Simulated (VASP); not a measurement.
# LaZn5 (P6/mmm) in VASP: single point with r2SCAN

Aim: the single point of LaZn5 with r2SCAN.

Program: VASP 6.6.1. These are calculated values, not measurements. Logs are shortened: lines on timing, memory, paths and dates and some standing lists are left out, and cuts for length are marked.

### 1 The cell of the first run

Symmetry: P6/mmm, No. 191, hexagonal system. Conventional cell: a = 5.414 Å, b = 5.414 Å, c = 4.218 Å, α = 90.00°, β = 90.00°, γ = 120.00°. Within 4.3 Å of La (site symmetry 6/mmm) lie 18 Zn at 3.13 to 3.43 Å and 2 La at 4.22 Å. Zn (site symmetry -6m2) has 9 Zn at 2.62 to 3.13 Å and 3 La at 3.13 Å within 3.5 Å. Within 3.5 Å of Zn (site symmetry mmm) lie 8 Zn at 2.62 to 2.71 Å and 4 La at 3.43 Å.

### 2 Single point, r2SCAN

POSCAR reads:

```
LaZn5
1.0
    5.4139821193      0.0000000000      0.0000000000
   -2.7069910597      4.6886460509      0.0000000000
    0.0000000000      0.0000000000      4.2178835500
La Zn
1 5
Direct
    0.0000000000      0.0000000000      0.0000000000
    0.3333333333      0.6666666667      0.0000000000
    0.6666666667      0.3333333333      0.0000000000
    0.5000000000      0.0000000000      0.5000000000
    0.5000000000      0.5000000000      0.5000000000
    0.0000000000      0.5000000000      0.5000000000
```

INCAR.step1 reads:

```
SYSTEM = LaZn5
PREC = Accurate
ENCUT = 520
ISMEAR = 0
SIGMA = 0.1
LREAL = .FALSE.
LASPH = .TRUE.
NELM = 60
NBANDS = 44
GGA = PE
ALGO = Normal
EDIFF = 1E-4
LWAVE = .TRUE.
LCHARG = .FALSE.
```

INCAR.step2 reads:

```
SYSTEM = LaZn5
PREC = Accurate
ENCUT = 520
EDIFF = 1E-6
ISMEAR = 0
SIGMA = 0.1
LREAL = .FALSE.
LASPH = .TRUE.
NELM = 60
ALGO = Normal
ISIF = 2
LWAVE = .FALSE.
LCHARG = .FALSE.
METAGGA = R2SCAN
LMIXTAU = .TRUE.
NBANDS = 44
ISTART = 1
```

KPOINTS reads:

```
Automatic mesh
0
G
  9 9 8
  0 0 0
```

Potentials or basis: VASP PAW PBE potentials, release 64 (La, Zn).

The run is started by

```sh
$ cat potpaw_PBE.64/La/POTCAR potpaw_PBE.64/Zn/POTCAR > POTCAR
$ cp INCAR.step1 INCAR
$ mpirun -np 1 vasp_std > vasp.out
$ cp INCAR.step2 INCAR
$ mpirun -np 1 vasp_std > vasp.out
```

OUTCAR:

```text
SYSTEM = LaZn5
   PREC = Accurate
   ENCUT = 520
   EDIFF = 1E-6
   ISMEAR = 0
   LREAL = .FALSE.
   LASPH = .TRUE.
   NELM = 60
   ISIF = 2
   METAGGA = R2SCAN
   ISTART = 1

 ion  position               nearest neighbor table
   1  0.000  0.000  0.000-   2 3.13   3 3.13   2 3.13   3 3.13   3 3.13   2 3.13
   2  0.333  0.667  0.000-   4 2.62   4 2.62   6 2.62   6 2.62   5 2.62   5 2.62   1 3.13   1 3.13
                             1 3.13
   3  0.667  0.333  0.000-   4 2.62   4 2.62   6 2.62   6 2.62   5 2.62   5 2.62   1 3.13   1 3.13
                             1 3.13
   4  0.500  0.000  0.500-   2 2.62   3 2.62   2 2.62   3 2.62   6 2.71   6 2.71   5 2.71   5 2.71

   5  0.500  0.500  0.500-   2 2.62   3 2.62   2 2.62   3 2.62   4 2.71   4 2.71   6 2.71   6 2.71

   6  0.000  0.500  0.500-   2 2.62   3 2.62   2 2.62   3 2.62   4 2.71   4 2.71   5 2.71   5 2.71

  LATTYP: Found a hexagonal cell.
 ALAT       =     5.4139821193
 C/A-ratio  =     0.7790723089

  Lattice vectors:

 A1 = (   5.4139821193,   0.0000000000,   0.0000000000)
 A2 = (  -2.7069910597,   4.6886460509,   0.0000000000)
 A3 = (   0.0000000000,   0.0000000000,   4.2178835500)

Analysis of symmetry for initial positions (statically):
=====================================================================
 Subroutine PRICEL returns:
 Original cell was already a primitive cell.

 Routine SETGRP: Setting up the symmetry group for a
 hexagonal supercell.

 Subroutine GETGRP returns: Found 24 space group operations
 (whereof 24 operations were pure point group operations)
 out of a pool of 24 trial point group operations.

The static configuration has the point symmetry D_6h.

Analysis of symmetry for dynamics (positions and initial velocities):
=====================================================================
 Subroutine PRICEL returns:
 Original cell was already a primitive cell.

 Routine SETGRP: Setting up the symmetry group for a
 hexagonal supercell.

 Subroutine GETGRP returns: Found 24 space group operations
 (whereof 24 operations were pure point group operations)
 out of a pool of 24 trial point group operations.

The dynamic configuration has the point symmetry D_6h.

 Subroutine INISYM returns: Found 24 space group operations
 (whereof 24 operations are pure point group operations),
 and found     1 'primitive' translations

----------------------------------------------------------------------------------------

                                     Primitive cell

  volume of cell :     107.0678

  direct lattice vectors                    reciprocal lattice vectors
     5.413982119  0.000000000  0.000000000     0.184706927  0.106640594  0.000000000
    -2.706991060  4.688646051  0.000000000     0.000000000  0.213281188  0.000000000
     0.000000000  0.000000000  4.217883550     0.000000000  0.000000000  0.237085730

  length of vectors
     5.413982119  5.413982119  4.217883550     0.213281188  0.213281188  0.237085730

  position of ions in fractional coordinates (direct lattice)
     0.000000000  0.000000000  0.000000000
     0.333333333  0.666666667  0.000000000
     0.666666667  0.333333333  0.000000000
     0.500000000  0.000000000  0.500000000
     0.500000000  0.500000000  0.500000000
     1.000000000  0.500000000  0.500000000

  ion indices of the primitive-cell ions
   primitive index   ion index
                 1           1
                 2           2
                 3           3
                 4           4
                 5           5
                 6           6

----------------------------------------------------------------------------------------

 KPOINTS: Automatic mesh

Automatic generation of k-mesh.
 Grid dimensions read from file:
 generate k-points for:    9    9    8

 Generating k-lattice:

  Cartesian coordinates                     Fractional coordinates (reciprocal lattice)
     0.020522992  0.011848955  0.000000000     0.111111111 -0.000000000  0.000000000
     0.000000000  0.023697910  0.000000000     0.000000000  0.111111111  0.000000000
     0.000000000  0.000000000  0.029635716     0.000000000  0.000000000  0.125000000

  Length of vectors
     0.023697910  0.023697910  0.029635716

  Shift w.r.t. Gamma in fractional coordinates (k-lattice)
     0.000000000  0.000000000  0.000000000

 Subroutine IBZKPT returns following result:
 ===========================================

 Found     60 irreducible k-points:

 Following reciprocal coordinates:
            Coordinates               Weight
  0.000000  0.000000  0.000000      1.000000
  0.111111  0.000000  0.000000      6.000000
  0.222222  0.000000  0.000000      6.000000
  0.333333 -0.000000  0.000000      6.000000
  0.444444  0.000000  0.000000      6.000000
  0.111111  0.111111  0.000000      6.000000
[... 16 lines left out ...]
  0.333333  0.222222  0.125000     24.000000
  0.333333  0.333333  0.125000      4.000000
 [... further k-points ...]
   k-points           NKPTS =     60   k-points in BZ     NKDIM =     60   number of bands    NBANDS=     44
   number of dos      NEDOS =    301   number of ions     NIONS =      6
   total plane-waves  NPLWV =  51200
   dimension x,y,z NGX =    40 NGY =   40 NGZ =   32
   dimension x,y,z NGXF=    80 NGYF=   80 NGZF=   64
   ions per type =               1   5
   NGX,Y,Z   is equivalent  to a cutoff of  12.28, 12.28, 12.61 a.u.
   NGXF,Y,Z  is equivalent  to a cutoff of  24.57, 24.57, 25.23 a.u.
 SYSTEM =  LaZn5
   PREC   = accura    normal or accurate (medium, high low for compatibility)
   ISTART =      1    job   : 0-new  1-cont  2-samecut
   ICHARG =      0    charge: 1-file 2-atom 10-const
   ISPIN  =      1    spin polarized calculation?
   LNONCOLLINEAR =      F non collinear calculations
   LSORBIT =      F    spin-orbit coupling
   LASPH  =      T    aspherical Exc in radial PAW
   ENCUT  =  520.0 eV  38.22 Ry    6.18 a.u.  10.07 10.07  7.84*2*pi/ulx,y,z
   NELM   =     60;   NELMIN=  2; NELMDL=  0     # of ELM steps
   EDIFF  = 0.1E-05   stopping-criterion for ELM
   LREAL  =      F    real-space projection
   EDIFFG = 0.1E-04   stopping-criterion for IOM
   NSW    =      0    number of steps for IOM
   IBRION =     -1    ionic relax: 0-MD 1-quasi-New 2-CG
   NFREE  =      0    steps in history (QN), initial steepest desc. (CG)
   ISIF   =      2    stress and relaxation
   ISYM   =      2    0-nonsym 1-usesym 2-fastsym
   POTIM  = 0.5000    time-step for ionic-motion
   TEBEG  =    0.0;   TEEND  =   0.0 temperature during run
   PSTRESS=    0.0 pullay stress
   NELECT =      71.0000    total number of electrons
   NUPDOWN=      -1.0000    fix difference up-down
   EMIN   =  10.00;   EMAX   =-10.00  energy-range for DOS
   EFERMI =   0.00;   METHOD = LEGACY
   ISMEAR =     0;   SIGMA  =   0.10  broadening in eV -4-tet -1-fermi 0-gaus
   EFERMI_NEDOS =   21; number of points for ismear=-14 and -15
   IALGO  =     38    algorithm
   IMIX   =      4    mixing-type and parameters
     AMIX     =   0.40;   BMIX     =  1.00
     AMIX_MAG =   1.60;   BMIX_MAG =  1.00
  volume/ion in A,a.u.               =      17.84       120.42
  Fermi-wavevector in a.u.,A,eV,Ry     =   1.427605  2.697782 27.729428  2.038055
  Thomas-Fermi vector in A             =   2.547756
   LORBIT       =      0    0 simple, 1 ext, 2 COOP (PROOUT), +10 PAW based schemes
   METAGGA = R2SCAN    functional components
   LHFCALC =     F    Hartree Fock is set to
   AEXX    =    0.0000 exact exchange contribution
   IVDW    =     0    specifies the selected vdW correction
   LEPSILON=     F    determine dielectric tensor
   LRPA    =     F    only Hartree local field effects (RPA)
 non-spin polarized calculation
 Gauss-broadening in eV      SIGMA  =   0.10
  energy-cutoff  :      520.00
  volume of cell :      107.07
 maximum number of plane-waves:      2910
   NGX = 21   NGY = 21   NGZ = 15

 number of electron      71.0000039 magnetization

 Free energy of the ion-electron system (eV)
  ---------------------------------------------------
  ext. energy  EPLUGINS =         0.00000000
  ---------------------------------------------------
  free energy    TOTEN  =       -76.33469005 eV

  energy without entropy =      -76.32284589  energy(sigma->0) =      -76.32876797

 E-fermi :   4.7934     XC(G=0): -12.1392

 val. band max:        4.7815404863   @ k =   0.3333   0.2222   0.0000
 cond. band min:       4.7937453614   @ k =   0.3333  -0.0000   0.1250
 fundamental gap:      0.0122048750
 Fermi energy:         4.7934083069

 k-point     1 :       0.0000    0.0000    0.0000
  band No.  band energies     occupation
      1     -29.0611      2.00000
      2     -12.4935      2.00000
      3     -12.4935      2.00000
      4     -12.1740      2.00000
      5      -5.1419      2.00000
      6      -3.6694      2.00000
[... 36 lines left out ...]
     43       7.3310      0.00000
     44       7.5948      0.00000

 k-point     2 :       0.1111    0.0000    0.0000
  band No.  band energies     occupation
      1     -29.0609      2.00000
      2     -12.5053      2.00000
      3     -12.4954      2.00000
      4     -12.1739      2.00000
      5      -5.0516      2.00000
      6      -3.6343      2.00000
[... 36 lines left out ...]
     43       7.3351      0.00000
     44       7.4822      0.00000

 k-point     3 :       0.2222    0.0000    0.0000
  band No.  band energies     occupation
      1     -29.0602      2.00000
      2     -12.5345      2.00000
      3     -12.5000      2.00000
      4     -12.1738      2.00000
      5      -4.8057      2.00000
      6      -3.5426      2.00000
[... 36 lines left out ...]
     43       7.3574      0.00000
     44       7.3926      0.00000

 k-point     4 :       0.3333   -0.0000    0.0000
  band No.  band energies     occupation
      1     -29.0595      2.00000
      2     -12.5669      2.00000
      3     -12.5052      2.00000
      4     -12.1736      2.00000
      5      -4.4782      2.00000
      6      -3.4999      2.00000
[... 882 lines left out ...]
     43       7.3120      0.00000
     44       7.3794      0.00000

 k-point    23 :       0.3333    0.2222    0.1250
  band No.  band energies     occupation
      1     -29.0563      2.00000
      2     -12.5647      2.00000
      3     -12.5268      2.00000
      4     -12.2166      2.00000
      5      -4.0145      2.00000
      6      -3.7322      2.00000
[... 36 lines left out ...]
     43       7.2968      0.00000
     44       7.3337      0.00000

 k-point    24 :       0.3333    0.3333    0.1250
  band No.  band energies     occupation
      1     -29.0562      2.00000
      2     -12.5488      2.00000
      3     -12.5488      2.00000
      4     -12.2164      2.00000
      5      -3.8515      2.00000
      6      -3.8515      2.00000
[... 36 lines left out ...]
     43       7.3046      0.00000
     44       7.3046      0.00000

 [... further k-points ...]

------------------------ aborting loop because EDIFF is reached ----------------------------------------

  FORCE on cell =-STRESS in cart. coord.  units (eV):
  Direction    XX          YY          ZZ          XY          YZ          ZX
  --------------------------------------------------------------------------------------
  -------------------------------------------------------------------------------------
  Total        0.1698609      0.1698609      0.1986973     -0.0000000      0.0000000      0.0000000
  in kB        2.5418225      2.5418225      2.9733334     -0.0000000      0.0000000      0.0000000
  external PRESSURE =       2.6856594 kB  Pullay stress =       0.0000000 kB

 VOLUME and BASIS-vectors are now :
 -----------------------------------------------------------------------------
  energy-cutoff  :      520.00
  volume of cell :      107.07
      direct lattice vectors                 reciprocal lattice vectors
     5.413982119  0.000000000  0.000000000     0.184706927  0.106640594  0.000000000
    -2.706991060  4.688646051  0.000000000     0.000000000  0.213281188  0.000000000
     0.000000000  0.000000000  4.217883550     0.000000000  0.000000000  0.237085730

 POSITION                                       TOTAL-FORCE (eV/Angst)
 -----------------------------------------------------------------------------------
      0.00000      0.00000      0.00000        -0.000000      0.000000      0.000000
     -0.00000      3.12576      0.00000         0.000000     -0.000000      0.000000
      2.70699      1.56288      0.00000        -0.000000      0.000000     -0.000000
      2.70699      0.00000      2.10894        -0.000000      0.000000      0.000000
      1.35350      2.34432      2.10894        -0.000000      0.000000      0.000000
     -1.35350      2.34432      2.10894        -0.000000      0.000000      0.000000
 -----------------------------------------------------------------------------------
    total drift:                                0.000000     -0.000000     -0.000000

  FREE ENERGIE OF THE ION-ELECTRON SYSTEM (eV)
  ---------------------------------------------------
  free  energy   TOTEN  =       -76.3346900462 eV

  energy  without entropy=      -76.3228458856  energy(sigma->0) =      -76.32876797
```

It took 16 min on 1 thread of Oxide Virtual Turin-like, shared host; peak memory 0.37 GiB.

Results:

- Free energy: -76.3347 eV
- Pressure: 0.3 GPa
- Band gap on the k mesh: zero (an odd number of electrons rules out a gap without spin polarisation)

Caveat: the PAW data sets were made with another functional, which shifts forces and pressure a little; spin-orbit coupling is left out, which moves the levels of the heavy elements.
